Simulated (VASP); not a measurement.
# BeCo (BeCo in the Bh ordering) (P-6m2) in VASP: a series of runs

The runs below take BeCo (BeCo in the Bh ordering) through single point, relaxation of cell and atoms, with PBE.

Program: VASP 6.6.1. These are calculated values, not measurements. Logs are shortened: lines on timing, memory, paths and dates and some standing lists are left out, and cuts for length are marked.

### 1 The cell of the first run

The structure is hexagonal, space group P-6m2 (No. 187). The conventional cell has a = 2.441 Å, b = 2.441 Å, c = 3.525 Å, α = 90.00°, β = 90.00°, γ = 120.00°. Be (site symmetry -6m2) has 6 Co at 2.26 Å and 6 Be at 2.44 Å within 3.0 Å. Co (site symmetry -6m2) has 6 Be at 2.26 Å and 6 Co at 2.44 Å within 3.0 Å.

### 2 Single point, PBE, collinear spin, ferromagnetic start

Input file INCAR:

```
SYSTEM = BeCo
PREC = Accurate
ENCUT = 520
EDIFF = 1E-7
ISMEAR = 0
SIGMA = 0.15
LREAL = .False.
LASPH = .True.
NELM = 150
ALGO = Normal
ISIF = 2
LWAVE = .False.
LCHARG = .False.
ISPIN = 2
MAGMOM = 0 0.18
LORBIT = 11
LMAXMIX = 4
GGA = PE
NBANDS = 16
```

Input file KPOINTS:

```
Automatic mesh
0
Gamma
  15 15 8
  0 0 0
```

Input file POSCAR:

```
BeCo
1.0
    2.4406193120      0.0000029506      0.0000000000
   -1.2203122113      2.1136368499      0.0000000000
    0.0000000000      0.0000000000      3.5252629504
Be Co
1 1
Direct
    0.3333333333      0.6666666667      0.2500000000
    0.6666666667      0.3333333333      0.7500000000
```

Potentials or basis: VASP PAW PBE potentials, release 64 (Be, Co).

Started as:

```
$ cat potpaw_PBE.64/Be/POTCAR potpaw_PBE.64/Co/POTCAR > POTCAR
$ mpirun -np 1 vasp_std > vasp.out
```

OUTCAR:

```text
SYSTEM = BeCo
   PREC = Accurate
   ENCUT = 520
   EDIFF = 1E-7
   ISMEAR = 0
   LREAL = .False.
   LASPH = .True.
   NELM = 150
   ISIF = 2
   ISPIN = 2
   LORBIT = 11
   GGA = PE

 ion  position               nearest neighbor table
   1  0.333  0.667  0.250-   2 2.26   2 2.26   2 2.26   2 2.26   2 2.26   2 2.26
   2  0.667  0.333  0.750-   1 2.26   1 2.26   1 2.26   1 2.26   1 2.26   1 2.26

  LATTYP: Found a hexagonal cell.
 ALAT       =     2.4406193120
 C/A-ratio  =     1.4444132819

  Lattice vectors:

 A1 = (   2.4406193120,   0.0000029506,   0.0000000000)
 A2 = (  -1.2203122113,   2.1136368499,   0.0000000000)
 A3 = (   0.0000000000,   0.0000000000,   3.5252629504)

Analysis of symmetry for initial positions (statically):
=====================================================================
 Subroutine PRICEL returns:
 Original cell was already a primitive cell.

 Routine SETGRP: Setting up the symmetry group for a
 hexagonal supercell.

 Subroutine GETGRP returns: Found 12 space group operations
 (whereof  6 operations were pure point group operations)
 out of a pool of 24 trial point group operations.

The static configuration has the point symmetry C_3v.
 The point group associated with its full space group is D_3h.

Analysis of symmetry for dynamics (positions and initial velocities):
=====================================================================
 Subroutine PRICEL returns:
 Original cell was already a primitive cell.

 Routine SETGRP: Setting up the symmetry group for a
 hexagonal supercell.

 Subroutine GETGRP returns: Found 12 space group operations
 (whereof  6 operations were pure point group operations)
 out of a pool of 24 trial point group operations.

The dynamic configuration has the point symmetry C_3v.
 The point group associated with its full space group is D_3h.

Analysis of structural, dynamic, and magnetic symmetry:
=====================================================================
 Subroutine PRICEL returns:
 Original cell was already a primitive cell.

 Routine SETGRP: Setting up the symmetry group for a
 hexagonal supercell.

 Subroutine GETGRP returns: Found 12 space group operations
 (whereof  6 operations were pure point group operations)
 out of a pool of 24 trial point group operations.

The overall configuration has the point symmetry C_3v.
 The point group associated with its full space group is D_3h.

 Subroutine INISYM returns: Found 12 space group operations
 (whereof  6 operations are pure point group operations),
 and found     1 'primitive' translations

----------------------------------------------------------------------------------------

                                     Primitive cell

  volume of cell :      18.1854

  direct lattice vectors                    reciprocal lattice vectors
     2.440619312  0.000002951  0.000000000     0.409731783  0.236559416  0.000000000
    -1.220312211  2.113636850  0.000000000    -0.000000572  0.473117840  0.000000000
     0.000000000  0.000000000  3.525262950     0.000000000  0.000000000  0.283666783

  length of vectors
     2.440619312  2.440619312  3.525262950     0.473117840  0.473117840  0.283666783

  position of ions in fractional coordinates (direct lattice)
     0.333333333  0.666666667  0.250000000
     0.666666667  0.333333333  0.750000000

  ion indices of the primitive-cell ions
   primitive index   ion index
                 1           1
                 2           2

----------------------------------------------------------------------------------------

 KPOINTS: Automatic mesh

Automatic generation of k-mesh.
 Grid dimensions read from file:
 generate k-points for:   15   15    8

 Generating k-lattice:

  Cartesian coordinates                     Fractional coordinates (reciprocal lattice)
     0.027315452  0.015770628  0.000000000     0.066666667  0.000000000  0.000000000
    -0.000000038  0.031541189  0.000000000     0.000000000  0.066666667  0.000000000
     0.000000000  0.000000000  0.035458348     0.000000000  0.000000000  0.125000000

  Length of vectors
     0.031541189  0.031541189  0.035458348

  Shift w.r.t. Gamma in fractional coordinates (k-lattice)
     0.000000000  0.000000000  0.000000000

 Subroutine IBZKPT returns following result:
 ===========================================

 Found    135 irreducible k-points:

 Following reciprocal coordinates:
            Coordinates               Weight
  0.000000  0.000000  0.000000      1.000000
  0.066667  0.000000  0.000000      6.000000
  0.133333  0.000000  0.000000      6.000000
  0.200000  0.000000  0.000000      6.000000
  0.266667  0.000000  0.000000      6.000000
  0.333333  0.000000  0.000000      6.000000
[... 16 lines left out ...]
  0.333333  0.200000  0.000000     12.000000
  0.400000  0.200000  0.000000      6.000000
 [... further k-points ...]
   k-points           NKPTS =    135   k-points in BZ     NKDIM =    135   number of bands    NBANDS=     16
   number of dos      NEDOS =    301   number of ions     NIONS =      2
   total plane-waves  NPLWV =   9072
   dimension x,y,z NGX =    18 NGY =   18 NGZ =   28
   dimension x,y,z NGXF=    36 NGYF=   36 NGZF=   56
   ions per type =               1   1
   NGX,Y,Z   is equivalent  to a cutoff of  12.26, 12.26, 13.20 a.u.
   NGXF,Y,Z  is equivalent  to a cutoff of  24.52, 24.52, 26.41 a.u.
 SYSTEM =  BeCo
   PREC   = accura    normal or accurate (medium, high low for compatibility)
   ISTART =      0    job   : 0-new  1-cont  2-samecut
   ICHARG =      2    charge: 1-file 2-atom 10-const
   ISPIN  =      2    spin polarized calculation?
   LNONCOLLINEAR =      F non collinear calculations
   LSORBIT =      F    spin-orbit coupling
   LASPH  =      T    aspherical Exc in radial PAW
   ENCUT  =  520.0 eV  38.22 Ry    6.18 a.u.   4.54  4.54  6.55*2*pi/ulx,y,z
   NELM   =    150;   NELMIN=  2; NELMDL= -5     # of ELM steps
   EDIFF  = 0.1E-06   stopping-criterion for ELM
   LREAL  =      F    real-space projection
   EDIFFG = 0.1E-05   stopping-criterion for IOM
   NSW    =      0    number of steps for IOM
   IBRION =     -1    ionic relax: 0-MD 1-quasi-New 2-CG
   NFREE  =      0    steps in history (QN), initial steepest desc. (CG)
   ISIF   =      2    stress and relaxation
   ISYM   =      2    0-nonsym 1-usesym 2-fastsym
   POTIM  = 0.5000    time-step for ionic-motion
   TEBEG  =    0.0;   TEEND  =   0.0 temperature during run
   PSTRESS=    0.0 pullay stress
   NELECT =      11.0000    total number of electrons
   NUPDOWN=      -1.0000    fix difference up-down
   EMIN   =  10.00;   EMAX   =-10.00  energy-range for DOS
   EFERMI =   0.00;   METHOD = LEGACY
   ISMEAR =     0;   SIGMA  =   0.15  broadening in eV -4-tet -1-fermi 0-gaus
   EFERMI_NEDOS =   21; number of points for ismear=-14 and -15
   IALGO  =     38    algorithm
   IMIX   =      4    mixing-type and parameters
     AMIX     =   0.40;   BMIX     =  1.00
     AMIX_MAG =   1.60;   BMIX_MAG =  1.00
  volume/ion in A,a.u.               =       9.09        61.36
  Fermi-wavevector in a.u.,A,eV,Ry     =   1.384517  2.616358 26.080838  1.916888
  Thomas-Fermi vector in A             =   2.509014
   LORBIT       =     11    0 simple, 1 ext, 2 COOP (PROOUT), +10 PAW based schemes
   GGA     = PE    functional components
   LHFCALC =     F    Hartree Fock is set to
   AEXX    =    0.0000 exact exchange contribution
   IVDW    =     0    specifies the selected vdW correction
   LEPSILON=     F    determine dielectric tensor
   LRPA    =     F    only Hartree local field effects (RPA)
 spin polarized calculation
 Gauss-broadening in eV      SIGMA  =   0.15
  energy-cutoff  :      520.00
  volume of cell :       18.19
 maximum number of plane-waves:       506
 NGX is ok and might be reduce to    18
   NGX =  9   NGY =  9   NGZ = 13

 number of electron      10.9999995 magnetization       0.0151663

 Free energy of the ion-electron system (eV)
  ---------------------------------------------------
  ext. energy  EPLUGINS =         0.00000000
  ---------------------------------------------------
  free energy    TOTEN  =       -11.10042375 eV

  energy without entropy =      -11.08032665  energy(sigma->0) =      -11.09037520

 E-fermi :   8.6951     XC(G=0): -12.3491

 val. band max:        8.6890184154   @ k =   0.3333   0.0000   0.1250
 cond. band min:       8.6964951325   @ k =   0.2000   0.1333   0.5000
 fundamental gap:      0.0074767171
 Fermi energy:         8.6951455340

 spin component 1

 k-point     1 :       0.0000    0.0000    0.0000
  band No.  band energies     occupation
      1      -0.8895      1.00000
      2       5.3086      1.00000
      3       7.1620      1.00000
      4       7.1620      1.00000
      5       8.1461      1.00000
      6       8.6538      0.65179
[... 8 lines left out ...]
     15      36.8623      0.00000
     16      39.8908      0.00000
[... 419 lines left out ...]
 k-point    24 :       0.4000    0.2000    0.0000
  band No.  band energies     occupation
      1       4.7347      1.00000
      2       5.9839      1.00000
      3       6.0093      1.00000
      4       6.5200      1.00000
      5       7.4945      1.00000
      6       9.9051      0.00000
[... 8 lines left out ...]
     15      33.7610      0.00000
     16      42.7823      0.00000

 [... further k-points ...]

 spin component 2

 k-point     1 :       0.0000    0.0000    0.0000
  band No.  band energies     occupation
      1      -0.8905      1.00000
      2       5.3169      1.00000
      3       7.1799      1.00000
      4       7.1799      1.00000
      5       8.1439      1.00000
      6       8.6726      0.58424
[... 8 lines left out ...]
     15      36.8614      0.00000
     16      39.8885      0.00000
[... 419 lines left out ...]
 k-point    24 :       0.4000    0.2000    0.0000
  band No.  band energies     occupation
      1       4.7405      1.00000
      2       5.9966      1.00000
      3       6.0192      1.00000
      4       6.5272      1.00000
      5       7.5109      1.00000
      6       9.9173      0.00000
[... 8 lines left out ...]
     15      33.7600      0.00000
     16      42.7811      0.00000

 [... further k-points ...]
[... 5 lines left out ...]
  --------------------------------------------------------------------------------------
  -------------------------------------------------------------------------------------
  Total       -0.0341002     -0.0341002     -0.0314393      0.0000000      0.0000000      0.0000000
  in kB       -3.0043133     -3.0043133     -2.7698844      0.0000000      0.0000000      0.0000000
  external PRESSURE =      -2.9261703 kB  Pullay stress =       0.0000000 kB

 VOLUME and BASIS-vectors are now :
 -----------------------------------------------------------------------------
  energy-cutoff  :      520.00
  volume of cell :       18.19
      direct lattice vectors                 reciprocal lattice vectors
     2.440619312  0.000002951  0.000000000     0.409731783  0.236559416  0.000000000
    -1.220312211  2.113636850  0.000000000    -0.000000572  0.473117840  0.000000000
     0.000000000  0.000000000  3.525262950     0.000000000  0.000000000  0.283666783

 POSITION                                       TOTAL-FORCE (eV/Angst)
 -----------------------------------------------------------------------------------
     -0.00000      1.40909      0.88132        -0.000000      0.000000     -0.000000
      1.22031      0.70455      2.64395         0.000000      0.000000      0.000000
 -----------------------------------------------------------------------------------
    total drift:                               -0.000000      0.000000     -0.000000

  FREE ENERGIE OF THE ION-ELECTRON SYSTEM (eV)
  ---------------------------------------------------
  free  energy   TOTEN  =       -11.1004237457 eV

  energy  without entropy=      -11.0803266488  energy(sigma->0) =      -11.09037520

 total charge

# of ion       s       p       d       tot
------------------------------------------
    1        0.442   0.669   0.000   1.112
    2        0.512   0.594   7.393   8.499
--------------------------------------------------
tot          0.954   1.264   7.393   9.611

 magnetization (x)

# of ion       s       p       d       tot
------------------------------------------
    1       -0.000  -0.001   0.000  -0.001
    2       -0.000  -0.000   0.017   0.017
--------------------------------------------------
tot         -0.000  -0.001   0.017   0.016
```

It took 58 s on 1 thread of Intel Xeon 6975P-C (Granite Rapids), shared host; peak memory 0.18 GiB.

Results:

- Free energy: -11.1004 eV
- Pressure: -0.3 GPa
- Net moment: 0.02 μB per cell
- Valence electrons inside the program's atomic spheres: Be 1.11; Co 8.50

### 3 Relaxation of cell and atoms, PBE, collinear spin, ferromagnetic start

Input file INCAR:

```
PREC = Accurate
ENCUT = 600
EDIFF = 1E-6
ISMEAR = 0
SIGMA = 0.15
LREAL = F
LASPH = T
NELM = 150
ALGO = Fast
ISIF = 3
LWAVE = F
LCHARG = F
ISPIN = 2
MAGMOM = 0 0.18
LORBIT = 11
LMAXMIX = 4
GGA = PE
IBRION = 2
NSW = 80
EDIFFG = -0.001
```

Input file KPOINTS:

```
Automatic mesh
0
Gamma
  15 15 8
```

POSCAR: that of step 2 with these lines changed.

```diff
@@ -2,3 +2,3 @@
 1.0
-    2.4406193120      0.0000029506      0.0000000000
+    2.4406193120      0.0000029505      0.0000000000
    -1.2203122113      2.1136368499      0.0000000000
```

Potentials or basis: VASP PAW PBE potentials, release 64 (Be, Co).

Started as:

```
$ cat potpaw_PBE.64/Be/POTCAR potpaw_PBE.64/Co/POTCAR > POTCAR
$ mpirun -np 1 vasp_std > vasp.out
```

Run time: 53 s. Hardware: 1 thread of Intel Xeon 6975P-C (Granite Rapids), shared host; peak memory 0.19 GiB.

The run converged. Its results:

| Quantity | Value |
| --- | --- |
| Free energy | -11.1002 eV |
| Relaxed volume | 9.07 Å³/atom |
| Relaxed cell | a = 2.439 Å, b = 2.439 Å, c = 3.523 Å, α = 90.00°, β = 90.00°, γ = 120.00° |
| Space group after relaxing (to 0.05 Å) | P-6m2 (No. 187) |
| Energy gained by relaxing | 0.0 meV/atom |
| Ionic steps | 5 |
| Pressure after relaxing | 0.0 GPa |
| Net moment | 0.04 μB per cell |
| Site moments | Be -0.00; Co +0.04 μB |
| Valence electrons inside the program's atomic spheres | Be 1.11; Co 8.50 |

Final structure:
```cif
data_structure
_symmetry_space_group_name_H-M 'P 1'
_symmetry_Int_Tables_number 1
_cell_length_a 2.4390
_cell_length_b 2.4390
_cell_length_c 3.5230
_cell_angle_alpha 90.000
_cell_angle_beta 90.000
_cell_angle_gamma 120.000
_cell_volume 18.15
loop_
_atom_site_label
_atom_site_type_symbol
_atom_site_fract_x
_atom_site_fract_y
_atom_site_fract_z
_atom_site_occupancy
Be1 Be 0.33333 0.66667 0.25000 1
Co1 Co 0.66667 0.33333 0.75000 1
```

Levels at points of the mesh, in eV from the Fermi level:
Spin up:
```
           k point  band 3  band 4  band 5  band 6  band 7  band 8  band 9
(0.00, 0.00, 0.00)   -1.55   -1.55   -0.55   -0.06   -0.06    7.39   15.22
(0.00, 0.00, 0.50)   -1.79   -1.51   -1.51   -0.15   -0.15   15.34   15.34
```
Spin down:
```tsv
k point	band 1	band 2	band 3	band 4	band 5	band 6	band 7	band 8	band 9
(0.00, 0.00, 0.00)	-9.60	-3.38	-1.51	-1.51	-0.56	-0.01	-0.01	7.41	15.21
(0.00, 0.00, 0.50)	-7.11	-6.80	-1.76	-1.47	-1.47	-0.11	-0.11	15.33	15.33
```
